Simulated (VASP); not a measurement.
# Al3Pd (Cm) in VASP: single point with PBE

Aim: the single point of Al3Pd with PBE.

Everything below comes from runs of VASP 6.6.1. Logs are shortened: lines on timing, memory, paths and dates and some standing lists are left out, and cuts for length are marked.

### Step 1. The cell of the first run

The structure is monoclinic, space group Cm (No. 8). The conventional cell has a = 5.130 Å, b = 2.988 Å, c = 8.536 Å, α = 90.00°, β = 101.80°, γ = 90.00°. Al (site symmetry m) has 12 Al at 2.79 to 2.99 Å within 3.7 Å. Within 3.4 Å of Al (site symmetry m) lie 3 Pd at 2.60 to 2.61 Å and 9 Al at 2.80 to 2.99 Å. Al (site symmetry m) has 3 Pd at 2.60 Å and 9 Al at 2.79 to 2.99 Å within 3.4 Å. Within 3.4 Å of Pd (site symmetry m) lie 6 Al at 2.60 to 2.61 Å and 6 Pd at 2.97 to 2.99 Å.

### Step 2. Single point, PBE

Contents of INCAR:

```
SYSTEM = Al3Pd
ALGO = Normal
EDIFF = 1E-6
ENCUT = 520
GGA = PE
ISIF = 2
ISMEAR = 0
LASPH = .TRUE.
LCHARG = .FALSE.
LREAL = .FALSE.
LWAVE = .FALSE.
NBANDS = 18
NELM = 60
PREC = Accurate
SIGMA = 0.1
```

Contents of KPOINTS:

```
k-points
0
G
  6 6 2
  0 0 0
```

Contents of POSCAR:

```
Al3Pd
1.0
    2.5544681602     -1.4941419148     -0.2322432348
    2.5544681602      1.4941419148     -0.2322432348
   -0.9822657482      0.0000000000      8.4792300174
Al Pd
3 1
Direct
    0.7049311290      0.7049311290      0.0008934919
    0.2846834031      0.2846834031      0.7336080156
    0.1266518251      0.1266518251      0.2662101900
    0.8714179067      0.8714179067      0.4992883026
```

Potentials or basis: VASP PAW PBE potentials, release 64 (Al, Pd).

Command:

```bash
$ cat potpaw_PBE.64/Al/POTCAR potpaw_PBE.64/Pd/POTCAR > POTCAR
$ mpirun -np 1 vasp_std > vasp.out
```

OUTCAR:

```text
SYSTEM = Al3Pd
   EDIFF = 1E-6
   ENCUT = 520
   GGA = PE
   ISIF = 2
   ISMEAR = 0
   LASPH = .TRUE.
   LREAL = .FALSE.
   NELM = 60
   PREC = Accurate

 ion  position               nearest neighbor table
   1  0.705  0.705  0.001-   3 2.79   2 2.80   3 2.81   3 2.81   2 2.83   2 2.83
   2  0.285  0.285  0.734-   4 2.60   4 2.61   4 2.61   1 2.80   1 2.83   1 2.83
   3  0.127  0.127  0.266-   4 2.60   4 2.60   4 2.60   1 2.79   1 2.81   1 2.81
   4  0.871  0.871  0.499-   3 2.60   3 2.60   3 2.60   2 2.60   2 2.61   2 2.61

  LATTYP: Found a base centered monoclinic cell.
 ALAT       =     5.1300076030
 B/A-ratio  =     0.5825106044
 C/A-ratio  =     1.6639225008
 COS(beta)  =    -0.2045430709

  Lattice vectors:

 A1 = (   2.5544681602,  -1.4941419148,  -0.2322432348)
 A2 = (   2.5544681602,   1.4941419148,  -0.2322432348)
 A3 = (  -0.9822657482,   0.0000000000,   8.4792300174)

Analysis of symmetry for initial positions (statically):
=====================================================================
 Subroutine PRICEL returns:
 Original cell was already a primitive cell.

 Routine SETGRP: Setting up the symmetry group for a
 base centered monoclinic supercell.

 Subroutine GETGRP returns: Found  2 space group operations
 (whereof  2 operations were pure point group operations)
 out of a pool of  4 trial point group operations.

The static configuration has the point symmetry C_1h.

Analysis of symmetry for dynamics (positions and initial velocities):
=====================================================================
 Subroutine PRICEL returns:
 Original cell was already a primitive cell.

 Routine SETGRP: Setting up the symmetry group for a
 base centered monoclinic supercell.

 Subroutine GETGRP returns: Found  2 space group operations
 (whereof  2 operations were pure point group operations)
 out of a pool of  4 trial point group operations.

The dynamic configuration has the point symmetry C_1h.

 Subroutine INISYM returns: Found  2 space group operations
 (whereof  2 operations are pure point group operations),
 and found     1 'primitive' translations

----------------------------------------------------------------------------------------

                                     Primitive cell

  volume of cell :      64.0443

  direct lattice vectors                    reciprocal lattice vectors
     2.554468160 -1.494141915 -0.232243235     0.197818909 -0.334640234  0.022916083
     2.554468160  1.494141915 -0.232243235     0.197818909  0.334640234  0.022916083
    -0.982265748  0.000000000  8.479230017     0.010836386  0.000000000  0.119190564

  length of vectors
     2.968451543  2.968451543  8.535935080     0.389411805  0.389411805  0.119682154

  position of ions in fractional coordinates (direct lattice)
     0.704931129  0.704931129  0.000893492
     0.284683403  0.284683403  0.733608016
     0.126651825  0.126651825  0.266210190
     0.871417907  0.871417907  0.499288303

  ion indices of the primitive-cell ions
   primitive index   ion index
                 1           1
                 2           2
                 3           3
                 4           4

----------------------------------------------------------------------------------------

 KPOINTS: k-points

Automatic generation of k-mesh.
 Grid dimensions read from file:
 generate k-points for:    6    6    2

 Generating k-lattice:

  Cartesian coordinates                     Fractional coordinates (reciprocal lattice)
     0.032969818 -0.055773372  0.003819347     0.166666667 -0.000000000  0.000000000
     0.032969818  0.055773372  0.003819347    -0.000000000  0.166666667  0.000000000
     0.005418193  0.000000000  0.059595282     0.000000000  0.000000000  0.500000000

  Length of vectors
     0.064901968  0.064901968  0.059841077

  Shift w.r.t. Gamma in fractional coordinates (k-lattice)
     0.000000000  0.000000000  0.000000000

 Subroutine IBZKPT returns following result:
 ===========================================

 Found     26 irreducible k-points:

 Following reciprocal coordinates:
            Coordinates               Weight
  0.000000  0.000000  0.000000      1.000000
  0.166667 -0.000000  0.000000      4.000000
  0.333333  0.000000  0.000000      4.000000
  0.500000 -0.000000  0.000000      2.000000
  0.166667  0.166667  0.000000      2.000000
  0.333333  0.166667  0.000000      4.000000
[... 16 lines left out ...]
  0.333333  0.333333  0.500000      2.000000
  0.500000  0.333333  0.500000      4.000000
 [... further k-points ...]
   k-points           NKPTS =     26   k-points in BZ     NKDIM =     26   number of bands    NBANDS=     18
   number of dos      NEDOS =    301   number of ions     NIONS =      4
   total plane-waves  NPLWV =  36864
   dimension x,y,z NGX =    24 NGY =   24 NGZ =   64
   dimension x,y,z NGXF=    48 NGYF=   48 NGZF=  128
   ions per type =               3   1
   NGX,Y,Z   is equivalent  to a cutoff of  13.44, 13.44, 12.46 a.u.
   NGXF,Y,Z  is equivalent  to a cutoff of  26.88, 26.88, 24.93 a.u.
 SYSTEM =  Al3Pd
   PREC   = accura    normal or accurate (medium, high low for compatibility)
   ISTART =      0    job   : 0-new  1-cont  2-samecut
   ICHARG =      2    charge: 1-file 2-atom 10-const
   ISPIN  =      1    spin polarized calculation?
   LNONCOLLINEAR =      F non collinear calculations
   LSORBIT =      F    spin-orbit coupling
   LASPH  =      T    aspherical Exc in radial PAW
   ENCUT  =  520.0 eV  38.22 Ry    6.18 a.u.   5.52  5.52 15.87*2*pi/ulx,y,z
   NELM   =     60;   NELMIN=  2; NELMDL= -5     # of ELM steps
   EDIFF  = 0.1E-05   stopping-criterion for ELM
   LREAL  =      F    real-space projection
   EDIFFG = 0.1E-04   stopping-criterion for IOM
   NSW    =      0    number of steps for IOM
   IBRION =     -1    ionic relax: 0-MD 1-quasi-New 2-CG
   NFREE  =      0    steps in history (QN), initial steepest desc. (CG)
   ISIF   =      2    stress and relaxation
   ISYM   =      2    0-nonsym 1-usesym 2-fastsym
   POTIM  = 0.5000    time-step for ionic-motion
   TEBEG  =    0.0;   TEEND  =   0.0 temperature during run
   PSTRESS=    0.0 pullay stress
   NELECT =      19.0000    total number of electrons
   NUPDOWN=      -1.0000    fix difference up-down
   EMIN   =  10.00;   EMAX   =-10.00  energy-range for DOS
   EFERMI =   0.00;   METHOD = LEGACY
   ISMEAR =     0;   SIGMA  =   0.10  broadening in eV -4-tet -1-fermi 0-gaus
   EFERMI_NEDOS =   21; number of points for ismear=-14 and -15
   IALGO  =     38    algorithm
   IMIX   =      4    mixing-type and parameters
     AMIX     =   0.40;   BMIX     =  1.00
     AMIX_MAG =   1.60;   BMIX_MAG =  1.00
  volume/ion in A,a.u.               =      16.01       108.05
  Fermi-wavevector in a.u.,A,eV,Ry     =   1.091857  2.063311 16.220217  1.192152
  Thomas-Fermi vector in A             =   2.228111
   LORBIT       =      0    0 simple, 1 ext, 2 COOP (PROOUT), +10 PAW based schemes
   GGA     = PE    functional components
   LHFCALC =     F    Hartree Fock is set to
   AEXX    =    0.0000 exact exchange contribution
   IVDW    =     0    specifies the selected vdW correction
   LEPSILON=     F    determine dielectric tensor
   LRPA    =     F    only Hartree local field effects (RPA)
 non-spin polarized calculation
 Gauss-broadening in eV      SIGMA  =   0.10
  energy-cutoff  :      520.00
  volume of cell :       64.04
 maximum number of plane-waves:      1768
 NGX is ok and might be reduce to    24
   NGX = 11   NGY = 11   NGZ = 31

 number of electron      19.0000001 magnetization

 Free energy of the ion-electron system (eV)
  ---------------------------------------------------
  ext. energy  EPLUGINS =         0.00000000
  ---------------------------------------------------
  free energy    TOTEN  =       -17.96043697 eV

  energy without entropy =      -17.94945122  energy(sigma->0) =      -17.95494410

 E-fermi :   8.4418     XC(G=0): -10.8753

 val. band max:        8.4315765229   @ k =   0.5000   0.3333   0.5000
 cond. band min:       8.4756592002   @ k =  -0.3333   0.1667   0.0000
 fundamental gap:      0.0440826774
 Fermi energy:         8.4418461119

 k-point     1 :       0.0000    0.0000    0.0000
  band No.  band energies     occupation
      1      -2.0672      2.00000
      2      -0.0808      2.00000
      3       0.7622      2.00000
      4       3.7095      2.00000
      5       5.1985      2.00000
      6       5.2807      2.00000
[... 10 lines left out ...]
     17      19.2864      0.00000
     18      19.4965      0.00000

 k-point     2 :       0.1667   -0.0000    0.0000
  band No.  band energies     occupation
      1      -1.4437      2.00000
      2       0.4000      2.00000
      3       1.4671      2.00000
      4       4.0322      2.00000
      5       4.9691      2.00000
      6       4.9965      2.00000
[... 10 lines left out ...]
     17      18.0026      0.00000
     18      18.6520      0.00000

 k-point     3 :       0.3333    0.0000    0.0000
  band No.  band energies     occupation
      1       0.3738      2.00000
      2       1.7638      2.00000
      3       3.0352      2.00000
      4       4.1201      2.00000
      5       4.6742      2.00000
      6       5.2598      2.00000
[... 10 lines left out ...]
     17      16.0700      0.00000
     18      17.6312      0.00000

 k-point     4 :       0.5000   -0.0000    0.0000
  band No.  band energies     occupation
      1       2.6099      2.00000
      2       2.8419      2.00000
      3       3.5068      2.00000
      4       3.8296      2.00000
      5       4.9736      2.00000
      6       5.0338      2.00000
[... 375 lines left out ...]
      4       4.1460      2.00000
      5       4.6708      2.00000
      6       5.4114      2.00000
[... 10 lines left out ...]
     17      15.4354      0.00000
     18      18.4435      0.00000

 k-point    23 :       0.3333    0.3333    0.5000
  band No.  band energies     occupation
      1       0.4840      2.00000
      2       1.5529      2.00000
      3       3.2227      2.00000
      4       3.9662      2.00000
      5       5.1090      2.00000
      6       5.3819      2.00000
[... 10 lines left out ...]
     17      16.3581      0.00000
     18      17.2590      0.00000

 k-point    24 :       0.5000    0.3333    0.5000
  band No.  band energies     occupation
      1       2.1359      2.00000
      2       2.8166      2.00000
      3       3.7898      2.00000
      4       4.3032      2.00000
      5       4.8323      2.00000
      6       4.9954      2.00000
[... 10 lines left out ...]
     17      14.9681      0.00000
     18      15.9393      0.00000

 [... further k-points ...]

------------------------ aborting loop because EDIFF is reached ----------------------------------------

  FORCE on cell =-STRESS in cart. coord.  units (eV):
  Direction    XX          YY          ZZ          XY          YZ          ZX
  --------------------------------------------------------------------------------------
  -------------------------------------------------------------------------------------
  Total        0.0448838     -0.0263637      0.0279500      0.0000000      0.0000000     -0.0369599
  in kB        1.1228441     -0.6595338      0.6992181      0.0000000      0.0000000     -0.9246144
  external PRESSURE =       0.3875095 kB  Pullay stress =       0.0000000 kB

 VOLUME and BASIS-vectors are now :
 -----------------------------------------------------------------------------
  energy-cutoff  :      520.00
  volume of cell :       64.04
      direct lattice vectors                 reciprocal lattice vectors
     2.554468160 -1.494141915 -0.232243235     0.197818909 -0.334640234  0.022916083
     2.554468160  1.494141915 -0.232243235     0.197818909  0.334640234  0.022916083
    -0.982265748  0.000000000  8.479230017     0.010836386  0.000000000  0.119190564

 POSITION                                       TOTAL-FORCE (eV/Angst)
 -----------------------------------------------------------------------------------
      3.60057      0.00000     -0.31985        -0.000346      0.000000     -0.001116
      0.73383      0.00000      6.08820        -0.001661      0.000000      0.001496
      0.38557      0.00000      2.19843         0.001483      0.000000     -0.002535
      3.96158      0.00000      3.82882         0.000524      0.000000      0.002155
 -----------------------------------------------------------------------------------
    total drift:                               -0.000028      0.000000     -0.000238

  FREE ENERGIE OF THE ION-ELECTRON SYSTEM (eV)
  ---------------------------------------------------
  free  energy   TOTEN  =       -17.9604369673 eV

  energy  without entropy=      -17.9494512241  energy(sigma->0) =      -17.95494410
```

Run time: 18 s. Hardware: 1 thread of Intel Xeon Platinum 8488C (Sapphire Rapids), shared host; peak memory 0.19 GiB.

Results:

```yaml
Free_energy: -17.9604 eV
Pressure: 0.0 GPa
Band_gap_on_the_k_mesh: zero (an odd number of electrons rules out a gap without spin polarisation)
```

Forces in eV/Å, atoms in the order of the input:
```
Al   0.000  0.000 -0.001
Al  -0.002  0.000  0.001
Al   0.001  0.000 -0.003
Pd   0.001  0.000  0.002
```

Caveat: the k points lie up to 0.41 Å⁻¹ apart, too coarse for converged energies and pressures of a metal.

The gap in the log of VASP goes by the Fermi energy; the results here count the filled bands.